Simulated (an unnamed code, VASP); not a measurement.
**Cross-check of PbS between VASP and the unnamed code**

Aim: how closely do two programs agree when they are given the same cell, functional and k mesh? The cell is taken from a series of runs on this material, whose earlier steps may have relaxed, scaled, displaced or heated it; both programs get it as it stands.

Program: the unnamed code. Level of theory: plane waves, with VASP 6.6.1 beside it; HSE06. Results are calculated unless marked as measured.

## (1) The structure

Symmetry: Fm-3m, No. 225, cubic system. The conventional cell has a = 5.942 Å, b = 5.942 Å, c = 5.942 Å, α = 90.00°, β = 90.00°, γ = 90.00°. Nearest to Pb lie 6 S at 2.97 Å. Nearest to S lie 6 Pb at 2.97 Å. Farther neighbours and most contacts between anions are not listed.

## (2) the unnamed code: single point, HSE06

The unnamed code runs on its PAW soft_1 files.

A single point takes one fixed geometry, so differences don't come from the geometry; what else differs is listed under the comparison.

input.yaml reads:

```yaml
crystal:
  lattice:
    - [0.0, 2.9709616126, 2.9709616126]
    - [2.9709616126, 0.0, 2.9709616126]
    - [2.9709616126, 2.9709616126, 0.0]
  atoms:
    - { symbol: Pb, position: [0.0, 0.0, 0.0] }
    - { symbol: S, position: [0.5, 0.5, 0.5] }
kpoints:
  mp_grid: { grid: [6, 6, 6] }
scf:
  occupations: { method: fermi_dirac, width: 0.02 }
hamiltonian:
  xc: hse06
  pseudopotentials: { kind: paw, paw: { folder: soft_1 } }
basis:
  ecutwfc: 600
output:
  forces: true
  stress: true
```

Launch:

```console
> dft run input.yaml --threads 8 --pin off --max-ram 18432MiB --backend cpu --events-out ev --progress --plain --runs-dir out
```

Numbers of over 12 decimals in the logs are rounded to 6 here.

What it wrote:

```text
Warning: output.stress: scf.convergence.dr2_threshold = 1e-7 eV (the SCF's general default) is looser than the 2e-10 eV advised for a printed stress (1e-10 eV for each atom of the cell: 2). What an SCF threshold leaves in a stress goes as its square root, and in the free energy as the threshold itself, and one threshold admits the most on a small cell: [figures from the program's tests cut] Set scf.convergence.dr2_threshold to 2e-10 eV or tighter. The threshold is an SCF's pass mark: one that does not reach it within its budget of iterations ends unconverged, or closes short of it on a stop that the run arms, and scf.convergence.dr2_threshold's page says what that costs each kind of run
Warning: output.stress: scf.exx.energy_threshold = 1e-6 eV is looser than the 2e-8 eV advised for a stress under a hybrid functional (1e-8 eV for each atom of the cell: 2). Every SCF of the exchange loop can meet its threshold on dr2 while the loop round them stops early: no threshold on dr2 bounds what that leaves in the stress. Set scf.exx.energy_threshold to 2e-8 eV or tighter. The threshold is the loop's pass mark: a loop that does not reach it within its budget of cycles ends unconverged, and scf.exx.energy_threshold's page has the law
Engine: dft, aarch64-unknown-linux-gnu
Pseudopotentials: kind: paw
Pseudopotential: Pb, paw, valence charge 14, recommended cutoff 420 eV (normal), soft_1/Pb.paw
Pseudopotential: S, paw, valence charge 6, recommended cutoff 420 eV (normal), soft_1/S.paw
Functional definition: HSE06
  parameter a = 0.25
  parameter omega = 0.11/bohr
  exchange = pbe_x - a*pbe_x_sr(omega) + a*exact_x_sr(omega)
  correlation = pbe_c
Crystal: 2 atoms, lattice volume = 52.447 Å³
Basis set: ecut = 600 eV, 1807 PW (Γ), exchange–correlation on 72×72×72 points (8 copies of the dense FFT grid, shifted against one another)
Bands: 14, of which v1, the nominal top of the filled ones, is band 10 counted from 1 (9 counted from 0)
Symmetry: 48 space group operations
Space group: Fm-3m (ITA 225), of the structure as read, at distance tolerance 3.7e-5 Å
k-points: 16 of 216
Non-local potential: Pb, projectors of the file, l = 0: 2, l = 1: 2, l = 2: 2, l = 3: 1
Non-local potential: S, projectors of the file, l = 0: 2, l = 1: 2, l = 2: 1
PAW form: soft (Blöchl's): semilocal exchange-correlation on the pseudo side does not see the compensation charge
PAW frozen core: Pb, regenerated for the run's functional, and the local potential with it (the file was generated under x = pbe(κ = 0.804, μ = 0.219515), c = pbe(β = 0.066725))
PAW frozen core: S, regenerated for the run's functional, and the local potential with it (the file was generated under x = pbe(κ = 0.804, μ = 0.219515), c = pbe(β = 0.066725))
PAW one-centre angular grid: Pb, 590 points (default); XC on 64 Gauss nodes
PAW one-centre angular grid: S, 110 points (default); XC on 64 Gauss nodes
Initial density: superposition of atomic densities (chi_scale 0.1, normalization cell, long waves kept (reshape's long-wave potential 0.00 eV rms))
Initial wavefunctions: pseudopotential atomic-orbital guess
Functional: x = pbe(κ = 0.804, μ = 0.219515), c = pbe(β = 0.066725), warm-up for x = pbe(κ = 0.804, μ = 0.219515) + 0.25 (exact − pbe) at short range (hse, ω = 0.207870 Å⁻¹), c = pbe(β = 0.066725); HSE06 as pw.x's `hse` composes it (authors' and Libxc's form: `xc: wpbeh`)
SCF iter   1: F=—  HF=-12812.243536 eV  |F-HF|=—  |Δ(HF+E_count)|=         —  Δρ=3.06e-2  dr2=1.10e0  ethr=1.00e-1  ⟨swp⟩=6.1  Hψ=672  notcnv=0
preconditioner: auto → none  [insulator: Δε(μ)=0.760 eV  Ē_g=15.368 eV  σ=0.020 eV  W_gap=1.00  n_scr=14 (ndim 8)  ℏωp=22.9 eV  f_vac=0.000  D(μ)=0.00/eV (n_scr^D=0)]
SCF iter   2: F=—  HF=-12812.020233 eV  |F-HF|=—  |Δ(HF+E_count)|=   2.23e-1  Δρ=1.36e-2  dr2=1.91e-1  ethr=5.48e-3  ⟨swp⟩=3.4  Hψ=504  notcnv=0  defer=2
iter 3 solved again at ethr=7.91e-6 eV; its pass at ethr=9.55e-4 eV (dr2=1.58e-3 eV) is discarded
SCF iter   3: F=—  HF=-12811.983052 eV  |F-HF|=—  |Δ(HF+E_count)|=   3.72e-2  Δρ=2.18e-3  dr2=1.58e-3  ethr=7.91e-6  ⟨swp⟩=4.6  Hψ=1215  notcnv=0  defer=8
SCF iter   4: F=—  HF=-12811.983216 eV  |F-HF|=—  |Δ(HF+E_count)|=   1.64e-4  Δρ=6.67e-4  dr2=2.17e-4  ethr=7.89e-6  ⟨swp⟩=3.3  Hψ=583  notcnv=0  defer=3
SCF iter   5: F=-12811.983151 eV  HF=-12811.983149 eV  |F-HF|=2.65e-6  |Δ(HF+E_count)|=   6.68e-5  Δρ=9.67e-5  dr2=3.16e-6  ethr=1.09e-6  ⟨swp⟩=3.3  Hψ=549  notcnv=0  defer=3
SCF 1 stopped early in 5 iterations: F = -12811.983151 eV  dr2 = 3.16e-6
  greatest PAW one-centre occupation: 0.981 electrons in one spin orbital (limit 2), on the Pb atom at site 0 (counted from 0), in its partial waves of l = 2
Initial density: handed on by an earlier stage of this run
Initial wavefunctions: those handed on with the density
Functional: x = pbe(κ = 0.804, μ = 0.219515) + 0.25 (exact − pbe) at short range (hse, ω = 0.207870 Å⁻¹), c = pbe(β = 0.066725); HSE06 as pw.x's `hse` composes it (authors' and Libxc's form: `xc: wpbeh`)
Exchange kernel: α = 0.2500, screened, ω = 0.2079 Å⁻¹, Wigner–Seitz truncation, v(0) = 1046.7915 eV·Å³, q-mesh 6×6×6, nearest image of the exchange supercell L = 25.21 Å, pair-density grid 20×20×20, without the augmentation charges, whose exchange is taken in its separable form by FFT convolution over the k-point mesh (sized by the pseudopotential files, 30×30×30 at the most), smooth part of the exact exchange by density-matrix convolution
Frozen-core exchange: fock
SCF iter   1: F=—  HF=-12815.968712 eV  |F-HF|=—  |Δ(HF+E_count)|=         —  Δρ=5.58e-3  dr2=1.37e-2  ethr=1.58e-7  ⟨swp⟩=9.0  Hψ=1320  notcnv=0
preconditioner: auto → none  [insulator: Δε(μ)=0.808 eV  Ē_g=17.357 eV  σ=0.020 eV  W_gap=1.00  n_scr=14 (ndim 8)  ℏωp=22.9 eV  f_vac=0.000  D(μ)=0.00/eV (n_scr^D=0)]
SCF iter   2: F=—  HF=-12815.963622 eV  |F-HF|=—  |Δ(HF+E_count)|=   5.09e-3  Δρ=1.37e-3  dr2=1.38e-3  ethr=1.58e-7  ⟨swp⟩=4.4  Hψ=823  notcnv=0
SCF iter   3: F=—  HF=-12815.968137 eV  |F-HF|=—  |Δ(HF+E_count)|=   4.51e-3  Δρ=9.14e-4  dr2=3.72e-4  ethr=1.58e-7  ⟨swp⟩=4.8  Hψ=817  notcnv=0
SCF iter   4: F=—  HF=-12815.968026 eV  |F-HF|=—  |Δ(HF+E_count)|=   1.11e-4  Δρ=1.61e-4  dr2=1.52e-5  ethr=1.58e-7  ⟨swp⟩=3.9  Hψ=582  notcnv=0
SCF iter   5: F=-12815.968069 eV  HF=-12815.968070 eV  |F-HF|=1.21e-6  |Δ(HF+E_count)|=   4.38e-5  Δρ=6.38e-5  dr2=1.93e-6  ethr=5.58e-8  ⟨swp⟩=4.0  Hψ=549  notcnv=0
SCF 2 stopped early in 5 iterations: F = -12815.968069 eV  dr2 = 1.93e-6
  greatest PAW one-centre occupation: 0.982 electrons in one spin orbital (limit 2), on the Pb atom at site 0 (counted from 0), in its partial waves of l = 2
hybrid outer 1: dexx = +5.074e-3 eV, tail = 1.36e-5 eV
Exchange kernel: α = 0.2500, screened, ω = 0.2079 Å⁻¹, Wigner–Seitz truncation, v(0) = 1046.7915 eV·Å³, q-mesh 6×6×6, nearest image of the exchange supercell L = 25.21 Å, pair-density grid 20×20×20, without the augmentation charges, whose exchange is taken in its separable form by FFT convolution over the k-point mesh (sized by the pseudopotential files, 30×30×30 at the most), smooth part of the exact exchange by density-matrix convolution
Frozen-core exchange: fock
SCF iter   1: F=—  HF=-12815.967935 eV  |F-HF|=—  |Δ(HF+E_count)|=         —  Δρ=4.30e-5  dr2=9.03e-7  ethr=3.41e-7  ⟨swp⟩=4.4  Hψ=555  notcnv=0
preconditioner: auto → none  [insulator: Δε(μ)=0.818 eV  Ē_g=17.333 eV  σ=0.020 eV  W_gap=1.00  n_scr=14 (ndim 8)  ℏωp=22.9 eV  f_vac=0.001  D(μ)=0.00/eV (n_scr^D=0)]
SCF iter   2: F=—  HF=-12815.967935 eV  |F-HF|=—  |Δ(HF+E_count)|=   1.17e-7  Δρ=1.32e-5  dr2=5.02e-8  ethr=3.70e-9  ⟨swp⟩=3.9  Hψ=581  notcnv=0
SCF iter   3: F=-12815.967935 eV  HF=-12815.967935 eV  |F-HF|=6.66e-9  |Δ(HF+E_count)|=   2.12e-7  Δρ=4.93e-6  dr2=1.04e-8  ethr=1.24e-10  ⟨swp⟩=4.1  Hψ=664  notcnv=0  defer=2
SCF 3 converged in 3 iterations: F = -12815.967935 eV  dr2 = 1.04e-8
  Residual-converged pass: ⟨swp⟩=3.0  Hψ=467  notcnv=0  max |occ|·‖R‖ = 2.3e-6 eV (tolerance 2.4e-6 eV)  dr2=1.04e-8  dr2_onsite=1.56e-9  max |Δocc| = 3.1e-18
hybrid outer 2: dexx = +1.690e-7 eV, tail = 2.67e-8 eV, Δε = 1.74e-3 eV (about 1.04e-4 eV left of the loop's levels)
hybrid SCF converged: 2 outer / 8 inner (+5 warm-up), last move |dexx| = 1.69e-7 eV, tail = 2.67e-8 eV
Stability not checked: this state was not tested for a lower state beside it, because the functional holds exact exchange (a hybrid, or Hartree-Fock), whose exchange loop this test does not read (fock_operator; see scf.lower_state_search)
Free energy (F): -12815.967935 eV
Frozen-core exchange: fock
Harris-Foulkes:  -12815.967935 eV  (|F-HF|=6.66e-9)
Internal energy: -12815.967935 eV  (E = F + TS)
E sigma→0 (E₀):  -12815.967935 eV
Fermi energy:    8.607826 eV
--- Per-component energies (eV) ---
  E_band       = -84.120869
  E_kinetic    = 396.222163
  E_local      = -1192.042189  (includes V_loc(G=0)·N_el)
  E_nonlocal   = 339.551052
  E_hartree    = 449.974110
  E_xc         = -236.449895
  E_vxc        = -177.445065  (∫ρ·V_xc dr)
  E_exx        = -42.543005  (= α·E_x^exact, valence–valence)
  E_paw        = -11020.215876  (= ΣΔE_a)
  E_vpaw       = -265.271181  (= ΣTr[D̂ρ^β])
  E_aug_tail   = -0.000008  (compensation charges beyond the density's cutoff)
  E_ewald      = -1510.701698
  E_core_change = 0.237411  (= ΣΔE_core)
  E_smearing   = -0.000000  (= −TS)
  E_closure    = -0.000000  (closes the sum)
  Σ components = -12815.967935   (vs F -12815.967935, Δ=-1.82e-12)
--- Forces (eV/Å), atoms counted from 1 ---
  atom   1  Pb    -0.00000000     0.00000000    -0.00000000
  atom   2  S      0.00000000    -0.00000000    -0.00000000
  max |Σ_I F_I| component: 5.00e-30 eV/Å
--- Stress (GPa, compression-positive) ---
        0.783410      -0.000000      -0.000000
       -0.000000       0.783410       0.000000
       -0.000000       0.000000       0.783410
  P = ⅓ Tr σ = 0.7834 GPa (7.834 kbar)
--- Band table (eV; the first three rows and the last of 16) ---
  k-point 0: bands = [... 6 lower, 1.7745, 5.6764, 5.6764, 5.6764, 14.2272, 14.2272]
  k-point 1: bands = [... 6 lower, 0.8764, 5.7559, 5.7559, 6.3689, 12.2542, 12.9026]
  k-point 2: bands = [... 6 lower, -0.6530, 5.9549, 5.9549, 7.4445, 10.1447, 11.3251]
  k-point 15: bands = [... 6 lower, -0.1990, 2.7920, 3.7289, 6.1548, 11.9888, 13.1080]
  guard bands above this table: 2 of the run's 14 bands. The solve was not asked for them (output.publish_guard_bands: true or output.eigenvalues: true publishes all)
```

Together with a second run for the bands (not shown), it took 4.3 min on 8 threads of Arm Neoverse V1, shared host.

The run ends at a pressure of 0.78 GPa.

## (3) VASP: single point, HSE06

The same cell, functional, mesh and smearing now go to VASP, with its own data sets.

Lines of VASP's logs that name or quote its potential files are left out.

The run reads the wave functions of an earlier VASP run, which isn't shown here.

INCAR reads:

```
SYSTEM = PbS
PREC = Accurate
ENCUT = 400
EDIFF = 1E-06
NELM = 100
ISMEAR = -1
SIGMA = 0.02
LREAL = .FALSE.
ALGO = Normal
LHFCALC = .TRUE.
AEXX = 0.25
GGA = PE
HFSCREEN = 0.208
LASPH = .TRUE.
NBANDS = 16
PRECFOCK = Fast
LORBIT = 11
LWAVE = .FALSE.
LCHARG = .FALSE.
KPAR = 8
ISIF = 2
```

POSCAR reads:

```
PbS
1.0
    0.0000000000      2.9709616126      2.9709616126
    2.9709616126      0.0000000000      2.9709616126
    2.9709616126      2.9709616126      0.0000000000
Pb S
1 1
Direct
    0.0000000000      0.0000000000      0.0000000000
    0.5000000000      0.5000000000      0.5000000000
```

KPOINTS reads:

```
Automatic mesh
0
Gamma
6 6 6
0 0 0
```

Potentials, in the order of the species: Pb_d and S (PBE family, release 64).

Launch:

```console
> mpirun -np 8 vasp_std
```

What it wrote:

```text
[banner, memory and clock lines left out]
running    8 mpi-ranks, on    1 nodes
 distrk:  each k-point on    1 cores,    8 groups
 distr:  one band on    1 cores,    1 groups

 POSCAR found type information on POSCAR PbS
 POSCAR found :  2 types and       2 ions
|                                                                             |
|           W    W    AA    RRRRR   N    N  II  N    N   GGGG   !!!           |
|           W    W   A  A   R    R  NN   N  II  NN   N  G    G  !!!           |
|           W    W  A    A  R    R  N N  N  II  N N  N  G       !!!           |
|           W WW W  AAAAAA  RRRRR   N  N N  II  N  N N  G  GGG   !            |
|           WW  WW  A    A  R   R   N   NN  II  N   NN  G    G                |
|           W    W  A    A  R    R  N    N  II  N    N   GGGG   !!!           |
|                                                                             |
|     For optimal performance we recommend to set                             |
|       NCORE = 2 up to number-of-cores-per-socket                            |
|     NCORE specifies how many cores store one orbital (NPAR=cpu/NCORE).      |
|     This setting can greatly improve the performance of VASP for DFT.       |
|     The default, NCORE=1 might be grossly inefficient on modern             |
|     multi-core architectures or massively parallel machines. Do your        |
|     Unfortunately you need to use the default for GW and RPA                |
|     calculations (for HF NCORE is supported but not extensively tested      |
|     yet).                                                                   |
|                                                                             |

 LDA part: xc-table for (Slater+PW92), standard interpolation
 found WAVECAR, reading the header
 POSCAR, INCAR and KPOINTS ok, starting setup
 FFT: planning ... GRIDC
 FFT: planning ... GRID_SOFT
 FFT: planning ... GRID
 reading WAVECAR
 the WAVECAR file was read successfully
 initial charge from wavefunction
 entering main loop
       N       E                     dE             d eps       ncg     rms          rms(c)
DAV:   1    -0.104026471757E+02   -0.10403E+02   -0.40130E-01   624   0.744E+00    0.930E-01
DAV:   2    -0.104067138260E+02   -0.40667E-02   -0.26855E-02   592   0.105E+00    0.537E-01
DAV:   3    -0.104057759690E+02    0.93786E-03   -0.21888E-03   792   0.510E-01    0.331E-01
DAV:   4    -0.104056158680E+02    0.16010E-03   -0.42117E-04   720   0.221E-01    0.189E-01
DAV:   5    -0.104055712013E+02    0.44667E-04   -0.52307E-05   752   0.935E-02    0.997E-02
DAV:   6    -0.104055529829E+02    0.18218E-04   -0.12710E-05   672   0.422E-02    0.482E-02
DAV:   7    -0.104055480046E+02    0.49783E-05   -0.48085E-06   672   0.199E-02    0.225E-02
DAV:   8    -0.104055466750E+02    0.13296E-05   -0.13810E-06   592   0.104E-02    0.118E-02
DAV:   9    -0.104055464457E+02    0.22932E-06   -0.49202E-07   472   0.635E-03
   1 F= -.10405546E+02 E0= -.10405546E+02  d E =-.465600E-10
```

Hardware: 8 MPI ranks of AMD EPYC 7R43 (Zen 3), shared host.

From OUTCAR (step 3):

```text
ion  position               nearest neighbor table
   1  0.000  0.000  0.000-   2 2.97   2 2.97   2 2.97   2 2.97   2 2.97   2 2.97
   2  0.500  0.500  0.500-   1 2.97   1 2.97   1 2.97   1 2.97   1 2.97   1 2.97

  LATTYP: Found a face centered cubic cell.
 ALAT       =     5.9419232252

 Subroutine GETGRP returns: Found 48 space group operations
 (whereof 48 operations were pure point group operations)

The static configuration has the point symmetry O_h .

 Found     16 irreducible k-points:

   k-points           NKPTS =     16   k-points in BZ     NKDIM =    216   number of bands    NBANDS=     16

   dimension x,y,z NGX =    28 NGY =   28 NGZ =   28
   dimension x,y,z NGXF=    56 NGYF=   56 NGZF=   56

   ENCUT  =  400.0 eV  29.40 Ry    5.42 a.u.   6.85  6.85  6.85*2*pi/ulx,y,z

   NELECT =      20.0000    total number of electrons

 k-points in reciprocal lattice and weights: Automatic mesh
   0.00000000  0.00000000  0.00000000       0.005
   0.16666667  0.00000000  0.00000000       0.037
   0.33333333  0.00000000  0.00000000       0.037
   0.50000000  0.00000000  0.00000000       0.019
   0.16666667  0.16666667  0.00000000       0.028
   0.33333333  0.16666667  0.00000000       0.111
   0.50000000  0.16666667  0.00000000       0.111
  -0.33333333  0.16666667  0.00000000       0.111
  -0.16666667  0.16666667  0.00000000       0.056
[...]
-0.33333333  0.33333333  0.16666667       0.111
  -0.33333333  0.50000000  0.16666667       0.056

  exchange ACFDT corr.  =         0.00000000  see jH, gK, PRB 81, 115126

 average (electrostatic) potential at core
       1 -85.8683       2 -81.8407

 E-fermi :   5.8760

 k-point     1 :       0.0000    0.0000    0.0000
  band No.  band energies     occupation
    ...
      6      -9.6283      2.00000
      7      -0.9527      2.00000
      8       2.9458      2.00000
      9       2.9458      2.00000
     10       2.9458      2.00000
     11      11.4965      0.00000
     12      11.4965      0.00000
     13      11.4965      0.00000
     14      12.9056      0.00000
     15      12.9056      0.00000
    ...

 k-point     2 :       0.1667    0.0000    0.0000
  band No.  band energies     occupation
    ...
      6      -9.3796      2.00000
      7      -1.8510      2.00000
      8       3.0248      2.00000
      9       3.0248      2.00000
     10       3.6386      2.00000
     11       9.5243      0.00000
     12      10.1714      0.00000
     13      10.1714      0.00000
     14      12.8427      0.00000
     15      13.5559      0.00000
    ...

 k-point     3 :       0.3333    0.0000    0.0000
  band No.  band energies     occupation
    ...
      6      -8.7554      2.00000
      7      -3.3797      2.00000
      8       3.2228      2.00000
      9       3.2228      2.00000
     10       4.7144      2.00000
     11       7.4138      0.00000
     12       8.5923      0.00000
     13       8.5923      0.00000
     14      13.5721      0.00000
     15      15.0589      0.00000
    ...

  Total        0.2260972      0.2260972      0.2260972      0.0000000     -0.0000000      0.0000000
  in kB        6.9069249      6.9069249      6.9069249      0.0000000     -0.0000000      0.0000000
  external PRESSURE =       6.9069249 kB  Pullay stress =       0.0000000 kB

  energy-cutoff  :      400.00
  volume of cell :       52.45
      direct lattice vectors                 reciprocal lattice vectors
     0.000000000  2.970961613  2.970961613    -0.168295678  0.168295678  0.168295678
     2.970961613  0.000000000  2.970961613     0.168295678 -0.168295678  0.168295678
     2.970961613  2.970961613  0.000000000     0.168295678  0.168295678 -0.168295678

 POSITION                                       TOTAL-FORCE (eV/Angst)
 -----------------------------------------------------------------------------------
      0.00000      0.00000      0.00000         0.000000     -0.000000      0.000000
      2.97096      2.97096      2.97096        -0.000000      0.000000     -0.000000
 -----------------------------------------------------------------------------------
    total drift:                               -0.000002     -0.000002     -0.000002

  FREE ENERGIE OF THE ION-ELECTRON SYSTEM (eV)
  ---------------------------------------------------
  free  energy   TOTEN  =       -10.4055464457 eV

  energy  without entropy=      -10.4055464456  energy(sigma->0) =      -10.40554645

 total charge
# of ion       s       p       d       tot
------------------------------------------
    1        1.524   0.465   9.850  11.839
    2        1.341   2.359   0.000   3.701
--------------------------------------------------
tot          2.865   2.825   9.850  15.540

[... 3 further parts left out ...]
```

The run ends at a pressure of 0.69 GPa.

## (4) Comparison

Known differences besides the potentials themselves: exact exchange at q = 0 is treated differently, which shows on coarse meshes; VASP keeps PBE cores, the unnamed code makes them for the functional; the cutoff is 600 eV in the unnamed code and 400 eV in VASP; VASP takes a coarser grid for exact exchange (PRECFOCK = Fast). Total energies have different zeros and are not compared.

The two programs side by side:

| quantity | unnamed code | VASP | difference |
| --- | --- | --- | --- |
| pressure (GPa) | 0.78 | 0.69 | +0.09 |
| gap on the k mesh (eV) | 0.818 | 0.814 | +0.004 |

A gap on the mesh is an upper bound, since the band edges may lie between its points; neither run holds spin-orbit coupling, which can move the band edges of a compound of Pb.

## (5) Outcome

```yaml
difference_in_gap_on_the_k_mesh_single_point_hse06: 0.0043 eV
```

**Reading.** The difference in gap on the k mesh is 0.0043 eV (single point, HSE06), within the 0.08 eV picked in this series as the mark of a large difference. How closely two codes agree says nothing of how well the functional describes the real material.

[Lines on the potential files, build, host, timing and source positions are cut from VASP's logs without a mark.]

[Logs are printed without paths, hosts, clocks, repeated set-up lines and the standing remarks that a program may print on its own settings, such as how far it seeks lower states.]

[Hosts, paths, dates, database ids (printed as entryN), source tags and the programs' standing remarks are cut or masked in the printed files.]

[VASP runs that did not converge can be left out without a line of their own.]
